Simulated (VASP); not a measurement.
Consider the following.

```yaml
crystal:
  lattice:
    - [2.10630, -3.64822, 0.00000]
    - [2.10630, 3.64822, 0.00000]
    - [0.00000, 0.00000, 5.90580]
  atoms:
    - { symbol: Mn, position: [0.00000, 0.00000, 0.50000], spin: 3.6 }
    - { symbol: Mn, position: [0.00000, 0.00000, 0.00000], spin: 3.6 }
    - { symbol: Sb, position: [0.33333, 0.66667, 0.25000] }
    - { symbol: Sb, position: [0.66667, 0.33333, 0.75000] }
```

The numbers are results of PBE GGA + U (Dudarev), VASP's PBE PAW potentials (set 64) (plane waves; VASP 6.6.1), not measurements. Run with 400 eV cut-off, 8×8×5 Γ-centred mesh, first-order Methfessel-Paxton smearing of 0.10 eV, potentials Mn_pv Sb, U − J: Mn 1.00 eV.

The moments were started parallel, and other spin orders were not tried in this run. Unless said otherwise, spin-orbit coupling is left out, though it shifts the bands of the heavy elements here.

Q: What does the run give for the cell moment, energy per atom (σ→0), pressure, band gap (on the k-mesh) with the smallest direct gap where there is one?

A: 
```json
{
  "band gap (on the k-mesh)": "none (metal, semimetal or under 0.01 eV)",
  "cell_moment": "7.40 μB",
  "energy per atom (σ→0)": "-6258 meV/atom",
  "pressure": "-3.03 GPa"
}
```

Q: Give the moment on each site (PAW-sphere projection).

A: 
| site | moment (μB) |
|---|---|
| Mn1 | 3.79 |
| Mn2 | 3.79 |
| Sb3 | -0.15 |
| Sb4 | -0.15 |

Only differences to runs with the same potentials and settings are physical.

The compound is MnSb in the NiAs type structure. The cell was not relaxed at this level. The run is one of a series of settings (LDAU = .TRUE., LDAUJ = 0 0, LDAUL = 2 -1, LDAUTYPE = 2, LDAUU = 1.0 0 against the base run), some of them coarse on purpose.
